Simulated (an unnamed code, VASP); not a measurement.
**Cross-check of Ni4HO (OH/Ni(100)) between VASP and the unnamed code**

One calculation is typed for both programs; each brings its own data sets. How far apart do they land? Of the first pair: The structure shown is the start of the unnamed-code relaxation below; VASP solves that cell, so the two are compared at the walk's first step.

Program: the unnamed code. Level of theory: plane waves, with VASP 6.6.1 beside it; PBEsol. Results are calculated unless marked as measured.

### Step 1. Starting point

The cell holds 6 atoms: 4 Ni, 1 O and 1 H. Its edges and angles: a = 2.489 Å, b = 2.489 Å, c = 25.990 Å, α = 90.0°, β = 90.0°, γ = 90.0°. Vacuum lies along c.

### Step 2. The unnamed code: relaxation, PBEsol

The unnamed code runs on its default PAW (the set named soft_2) files.

The two programs are compared at the cell with which this relaxation starts, whose forces are those of its first step.

Input file input.yaml:

```yaml
crystal:
  lattice:
    - [2.4890158698, 0.0, 0.0]
    - [0.0, 2.4890158698, 0.0]
    - [0.0, 0.0, 25.9899952269]
  atoms:
    - { symbol: Ni, position: [0.5, 0.5, 0.3462870971], spin: 0.76 }
    - { symbol: Ni, position: [0.0, 0.0, 0.4140054627], spin: 0.68 }
    - { symbol: Ni, position: [0.5, 0.5, 0.4800454422], spin: 0.69 }
    - { symbol: Ni, position: [0.0, 0.0, 0.5429010319], spin: 0.75 }
    - { symbol: O, position: [0.0, 0.0, 0.6160060857] }
    - { symbol: H, position: [0.0, 0.0, 0.6537129029] }
magnetization:
  spin_polarized: true
kpoints:
  mp_grid: { grid: [12, 12, 1] }
hamiltonian:
  xc: pbesol
scf:
  occupations: { method: fermi_dirac, width: 0.1 }
  convergence: { dr2_threshold: 1.0e-08 }
efield:
  axis: 3
  dipole_correction: true
  ramp_position: 0.97
  ramp_width: 0.06
relax:
  f_tol: 0.02
  max_steps: 60
  constraints: [{ sites: [0, 1] }]
output:
  bader: true
  write_potential: true
  write_density: true
  volumetric_format: npy
```

Run with:

```bash
dft run input.yaml --threads 4 --pin off --max-ram 12288MiB --backend cpu --events-out ev --progress --plain --runs-dir out
```

Numbers of over 12 decimals in the logs are rounded to 6 here.

What it wrote:

```text
Engine: dft, aarch64-unknown-linux-gnu
Pseudopotentials: kind: paw
Pseudopotential: Ni, paw, valence charge 18, recommended cutoff 420 eV (normal), Ni.paw
Pseudopotential: O, paw, valence charge 6, recommended cutoff 420 eV (normal), O.paw
Pseudopotential: H, paw, valence charge 1, recommended cutoff 420 eV (normal), H.paw
Functional definition: PBEsol
  exchange = pbesol_x
  correlation = pbesol_c
Crystal: 6 atoms, lattice volume = 161.013 Å³
Basis set: ecut = 420 eV, 3119 PW (Γ), exchange–correlation on 36×36×360 points (8 copies of the dense FFT grid, shifted against one another)
Bands: 50, of which v1, the nominal top of the filled ones, is band 40 counted from 1 (39 counted from 0)
Symmetry: 8 space group operations
k-points: 28 of 144
Non-local potential: Ni, projectors of the file, l = 0: 3, l = 1: 2, l = 2: 3, l = 3: 1
Non-local potential: O, projectors of the file, l = 0: 2, l = 1: 2, l = 2: 1
Non-local potential: H, projectors of the file, l = 0: 2, l = 1: 1
PAW form: soft (Blöchl's): semilocal exchange-correlation on the pseudo side does not see the compensation charge
PAW frozen core: Ni, regenerated for the run's functional, and the local potential with it (the file was generated under x = pbe(κ = 0.804, μ = 0.219515), c = pbe(β = 0.066725))
PAW frozen core: O, regenerated for the run's functional, and the local potential with it (the file was generated under x = pbe(κ = 0.804, μ = 0.219515), c = pbe(β = 0.066725))
PAW one-centre angular grid: Ni, 590 points (default); XC on 64 Gauss nodes
PAW one-centre angular grid: O, 110 points (default); XC on 64 Gauss nodes
PAW one-centre angular grid: H, 110 points (default); XC on 64 Gauss nodes
Initial density: superposition of atomic densities (neutral atoms: chi_scale 0, normalization atom)
Starting moments: Σ|m| = 2.88 μB on 4 of 6 sites
Initial wavefunctions: pseudopotential atomic-orbital guess
Functional: x = pbesol(κ = 0.804, μ = 0.123457), c = pbesol(β = 0.046)
SCF iter   1: F=—  HF=-23791.949372 eV  |F-HF|=—  |Δ(HF+E_count)|=         —  Δρ=5.12e-2 (↑3.50e-2 ↓5.12e-2)  dr2=1.88e1  dr2_m=4.25e-1  M=3.281 μB ∫|m|=3.397 μB  β_m=1.00  ethr=3.10e-3  p=-0.000 e·Å  D=-8.66e-7 V/Å  ΔV_dip=0.00 eV  dr2_dipole=3.39e0  V_vac-E_F(+/−)=7.57/7.57 eV  ⟨swp⟩=10.9  Hψ=14479  notcnv=0  defer=46
Mixer restart at iter 1: flushing history
efield: sawtooth ramp at fractional position 0.9700 (set: `efield.ramp_position`, or a place that a band, a saddle search or an elastic batch's reference lends), width 0.0600; the density the first Hamiltonian is built on has a dipole p = -0.000 e·Å; the dipole correction subtracts the counter field D = -8.66e-7 V/Å, which shifts the + side's vacuum level by +0.00 eV against the − side's; the planar-averaged density in the ramp window peaks in size at 1.8e-5 e/Å³
preconditioner: auto → LDOS  [metal: Δε(μ)=0.005 eV  Ē_g=8.741 eV  σ=0.100 eV  W_gap=0.01  n_scr=20 (ndim 8)  ℏωp=20.1 eV  f_vac=0.596  D(μ)=8.47/eV (n_scr^D=84)]
spin=Collinear: LDOS preconditioning applied to the charge; magnetization (m = ρ↑ − ρ↓) channel mixes plain (no charge-response kernel on spin).
SCF iter   2: F=—  HF=-23790.429601 eV  |F-HF|=—  |Δ(HF+E_count)|=    1.52e0  Δρ=2.08e-2 (↑2.08e-2 ↓1.81e-2)  dr2=7.37e0  dr2_m=2.12e-2  M=3.356 μB ∫|m|=3.581 μB  β_m=0.36  ethr=3.10e-3  p=0.054 e·Å  D=6.05e-2 V/Å  ΔV_dip=-1.57 eV  dr2_dipole=1.87e0  V_vac-E_F(+/−)=4.97/6.55 eV  ⟨swp⟩=3.1  Hψ=5212  notcnv=0  defer=123
density mixer auto → msr1: a metal under ldos (density of states about μ 3.48 of a free-electron gas's, 20 screened modes)
SCF iter   3: F=—  HF=-23791.854445 eV  |F-HF|=—  |Δ(HF+E_count)|=    1.42e0  Δρ=1.26e-2 (↑1.26e-2 ↓6.83e-3)  dr2=2.76e-1  dr2_m=5.48e-2  M=3.208 μB ∫|m|=3.534 μB  β_m=0.34  ethr=3.10e-3  p=0.085 e·Å  D=9.51e-2 V/Å  ΔV_dip=-2.47 eV  dr2_dipole=5.27e-3  V_vac-E_F(+/−)=3.08/5.55 eV  ⟨swp⟩=3.6  Hψ=4809  notcnv=0  defer=119
SCF iter   4: F=—  HF=-23792.174977 eV  |F-HF|=—  |Δ(HF+E_count)|=         —  Δρ=8.79e-3 (↑4.64e-3 ↓8.79e-3)  dr2=1.41e-1  dr2_m=3.75e-2  M=3.208 μB ∫|m|=3.545 μB  β_m=0.34  ethr=3.49e-4  p=0.090 e·Å  D=1.01e-1 V/Å  ΔV_dip=-2.62 eV  dr2_dipole=4.84e-3  V_vac-E_F(+/−)=2.82/5.44 eV  ⟨swp⟩=2.7  Hψ=4818  notcnv=0  defer=120
SCF iter   5: F=—  HF=-23792.525584 eV  |F-HF|=—  |Δ(HF+E_count)|=   3.51e-1  Δρ=4.96e-3 (↑4.45e-3 ↓4.96e-3)  dr2=2.22e-1  dr2_m=1.59e-2  M=3.196 μB ∫|m|=3.531 μB  β_m=0.48  ethr=1.79e-4  p=0.088 e·Å  D=9.91e-2 V/Å  ΔV_dip=-2.57 eV  dr2_dipole=5.73e-2  V_vac-E_F(+/−)=2.83/5.40 eV  ⟨swp⟩=2.1  Hψ=4548  notcnv=0  defer=120
SCF iter   6: F=—  HF=-23792.854696 eV  |F-HF|=—  |Δ(HF+E_count)|=         —  Δρ=8.66e-3 (↑4.69e-3 ↓8.66e-3)  dr2=3.98e-2  dr2_m=5.73e-2  M=3.140 μB ∫|m|=3.490 μB  β_m=0.48  ethr=1.79e-4  p=0.089 e·Å  D=9.96e-2 V/Å  ΔV_dip=-2.59 eV  dr2_dipole=6.99e-4  V_vac-E_F(+/−)=2.59/5.18 eV  ⟨swp⟩=2.5  Hψ=4173  notcnv=0  defer=140
[...]
SCF iter   4: F=—  HF=-23793.040597 eV  |F-HF|=—  |Δ(HF+E_count)|=   1.13e-7  Δρ=6.89e-6 (↑6.89e-6 ↓4.41e-6)  dr2=8.41e-8  dr2_m=1.51e-8  M=3.275 μB ∫|m|=3.633 μB  β_m=0.48  ethr=2.76e-10  p=0.092 e·Å  D=1.03e-1 V/Å  ΔV_dip=-2.67 eV  dr2_dipole=3.76e-9  V_vac-E_F(+/−)=2.37/5.04 eV  ⟨swp⟩=2.0  Hψ=4092  notcnv=0  defer=140
SCF iter   5: F=—  HF=-23793.040597 eV  |F-HF|=—  |Δ(HF+E_count)|=   4.69e-8  Δρ=1.48e-6 (↑1.48e-6 ↓1.24e-6)  dr2=3.11e-9  dr2_m=1.63e-9  M=3.275 μB ∫|m|=3.633 μB  β_m=0.54  ethr=1.06e-10  p=0.092 e·Å  D=1.03e-1 V/Å  ΔV_dip=-2.67 eV  dr2_dipole=4.62e-11  V_vac-E_F(+/−)=2.37/5.04 eV  ⟨swp⟩=2.0  Hψ=4047  notcnv=0  defer=140
SCF iter   6: F=—  HF=-23793.040597 eV  |F-HF|=—  |Δ(HF+E_count)|=   4.09e-8  Δρ=2.50e-6 (↑1.03e-6 ↓2.50e-6)  dr2=4.74e-8  dr2_m=1.32e-9  M=3.275 μB ∫|m|=3.633 μB  β_m=0.63  ethr=3.94e-12  p=0.092 e·Å  D=1.03e-1 V/Å  ΔV_dip=-2.67 eV  dr2_dipole=1.41e-8  V_vac-E_F(+/−)=2.37/5.04 eV  ⟨swp⟩=3.0  Hψ=5374  notcnv=0  defer=140
SCF iter   7: F=-23793.040597 eV  HF=-23793.040597 eV  |F-HF|=1.06e-8  |Δ(HF+E_count)|=   2.38e-8  Δρ=1.04e-6 (↑3.18e-7 ↓1.04e-6)  dr2=9.31e-9  dr2_m=4.32e-10  M=3.275 μB ∫|m|=3.633 μB  ethr=3.94e-12  p=0.092 e·Å  D=1.03e-1 V/Å  ΔV_dip=-2.67 eV  dr2_dipole=2.18e-9  V_vac-E_F(+/−)=2.37/5.04 eV  ⟨swp⟩=6.2  Hψ=17201  notcnv=0
SCF 6 converged in 7 iterations: F = -23793.040597 eV  dr2 = 9.31e-9
relax step   6: F+E_penalty+E_count = -23793.04059683 eV  Δ(F+E_penalty+E_count) = -7.384e-6 eV  max|allowed force component| = 1.276e-3 eV/Å  Δτ_max = 0.0008 Å  (7 SCF iters, accepted)
NSCF: frozen V_eff on 28 k-points
the band table was solved once a step of the walk had ended and its energy, with any forces and stress, was formed, with the checks that follow a solve (14758 applications of the Hamiltonian). They found nothing against the state; the energy, forces and stress were not computed again (output.eigenvalues in the input reference)
WARN: The output density's exchange-correlation potential varies sharply where the density is thin. Do not read a vacuum level from v_tot or v_xc, or from such a field of the output density. On a cell that repeats whose density bears no net charge and no dipole along the vacuum's axis use v_es (v_loc + v_h of the components); under efield.dipole_correction with no amplitude use v_es + v_field, which holds any externa [...]
SCF converged after 7 iterations
Magnetization: 3.2754 μB (41.1377 up, 37.8623 down)
Absolute magnetization: 3.6356 μB (∫|ρ↑−ρ↓|, with the PAW one-centre terms)
Spin contamination: 0.0349 ħ² per cell (⟨S²⟩ above its minimum at these occupations)
Per-site moments (μB) at R_I (Å): [(0.769310, 1.026719), (0.674240, 1.011157), (0.651434, 1.008986), (0.884497, 0.720163), (0.151645, 0.397961), (0.00337789, 0.397961)]
Free energy (F): -23793.040597 eV
Harris-Foulkes:  -23793.040597 eV  (|F-HF|=1.06e-8)
Internal energy: -23792.795877 eV  (E = F + TS)
E sigma→0 (E₀):  -23792.918237 eV
Entropy (-TS):   -0.244719 eV (-40.787 meV/atom)
Fermi energy:    2.760243 eV
Dipole field:    D = 0.102822 V/Å  (p = 0.091493 e·Å, saw-weighted, corrected)
Work function:   Φ+ = 2.3663 eV   Φ− = 5.0387 eV
Levels:          The Fermi level and band energies are counted from a zero that moves with the ramp; work functions are not
--- Per-component energies (eV) ---
  E_band       = -2279.446916
  E_kinetic    = 1314.449494
  E_local      = -208771.419734  (includes V_loc(G=0)·N_el)
  E_nonlocal   = 2600.932928
  E_hartree    = 102618.716514
  E_xc         = -415.391737
  E_vxc        = -536.680139  (∫ρ·V_xc dr)
  E_paw        = -6534.203159  (= ΣΔE_a)
  E_vpaw       = -2132.339950  (= ΣTr[D̂ρ^β])
  E_aug_tail   = 0.003393  (compensation charges beyond the density's cutoff)
  E_efield     = 0.004704  (sawtooth field / dipole correction)
  E_vefield    = 8.155484  (∫n·V_field dr)
  E_ewald      = 85393.287276
  E_core_change = 0.824443  (= ΣΔE_core)
  E_smearing   = -0.244719  (= −TS)
  E_closure    = -0.000000  (closes the sum)
  Σ components = -23793.040597   (vs F -23793.040597, Δ=0.00e0)
--- Forces (eV/Å), atoms counted from 1 ---
  atom   1  Ni     0.00000000     0.00000000     0.66776638
  atom   2  Ni    -0.00000000     0.00000000    -0.66787289
  atom   3  Ni    -0.00000000     0.00000000    -0.00062184
  atom   4  Ni     0.00000000     0.00000000     0.00045422
  atom   5  O     -0.00000000     0.00000000     0.00127586
  atom   6  H     -0.00000000     0.00000000    -0.00098400
  max |Σ_I F_I| component: 1.77e-5 eV/Å
--- Band table (eV; the first three rows and the last of 56) ---
  k-point 0 ↑: bands = [... 36 lower, 1.7114, 1.9832, 2.0576, 2.0576, 2.1710, 2.4689, 2.4689, 3.6467, ... 6 higher]
  k-point 1 ↑: bands = [... 36 lower, 1.8034, 1.8499, 1.8932, 2.1034, 2.1573, 2.4255, 2.4824, 3.9287, ... 6 higher]
  k-point 2 ↑: bands = [... 36 lower, 1.6334, 1.7269, 1.7824, 2.0194, 2.2046, 2.5140, 2.8094, 4.5041, ... 6 higher]
  k-point 27 ↓: bands = [... 36 lower, 3.1118, 3.1777, 3.2973, 3.4434, 6.2640, 6.2640, 8.9351, 8.9351, ... 6 higher]
--- Relaxed structure (6 steps of the walk, 5 accepted, 0 SCFs on fresh bases) ---
  F+E_penalty+E_count = -23793.04059683 eV   max|allowed force component| = 1.276e-3 eV/Å
  atoms:
    - { symbol: Ni, position: [0.5, 0.5, 0.346287] }
    - { symbol: Ni, position: [0.0, 0.0, 0.4140054627] }
    - { symbol: Ni, position: [0.5, 0.5, 0.479655] }
    - { symbol: Ni, position: [0, 0.0, 0.545013] }
    - { symbol: O, position: [0, 0.0, 0.612187] }
    - { symbol: H, position: [0, 0.0, 0.649307] }
--- Bader charges: 6 sites ---
  site symbol  charge [e]  shift [e]    m [muB]
     0     Ni     -0.0134     0.0000     0.7292
     1     Ni      0.0148     0.0000     0.6369
     2     Ni     -0.0155     0.0001     0.6140
     3     Ni      0.3933     0.0041     0.8968
     4      O     -0.9319     0.0018     0.3974
     5      H      0.5528     0.0023     0.0010
  estimated error of the sums over rays = 4.9e-4 e
```

Elapsed: 1.7 min, on 4 threads of Arm Neoverse V2, shared host; peak memory 0.7 GiB.

(Part 1 of 2 ends here.)

[Lines on the potential files, build, host, timing and source positions are cut from VASP's logs without a mark.]

[Logs are printed without paths, hosts, clocks, repeated set-up lines and the standing remarks that a program may print on its own settings, such as how far it seeks lower states.]

[Hosts, paths, dates, database ids (printed as entryN), source tags and the programs' standing remarks are cut or masked in the printed files.]

[VASP runs that did not converge can be left out without a line of their own.]
